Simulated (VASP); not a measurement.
```xyz
2
Lattice="2.8631 0.0000 0.0000 0.0000 2.9672 0.0000 0.0000 0.0000 2.9642" Properties=species:S:1:pos:R:3 pbc="T T T"
Al     1.4315     1.4836     1.4821
Ni     0.0261     0.0000     0.0000
```

The base run (VASP): PBE GGA, plane waves, VASP's PBE PAW potentials (set 64). Run with 400 eV cut-off, 11×11×11 Γ-centred mesh, first-order Methfessel-Paxton smearing of 0.10 eV, potentials Al Ni.

One setting is varied; ΔE counts from the base run. The base run took about 10 core-seconds. Times come from single runs on busy shared machines, so they are rough: good to a factor of about 2.

Pressures at a finite cut-off, here 400 eV, hold a Pulay part, which wasn't tested here.

| setting | cost over the base run | electronic steps | ΔE (meV/atom) | pressure (GPa) |
|---|---|---|---|---|
| ISYM = 1 | within a factor of 2 | 13 | 0.0 | -5.70 |
| SYMPREC = 1E-3 | within a factor of 2 | 13 | 0.0 | -5.70 |
| base run | reference | 13 | 0.0 | -5.70 |
| ISYM = 0 | about 2 times | 13 | 0.0 | -5.70 |
| ISYM = -1 | about 6 times | 13 | 0.0 | -5.70 |

Left out are runs that failed, have no time on record or changed the cell.

The compound is NiAl in the CsCl type structure. The cell was not relaxed at this level, it is distorted from the ideal structure.
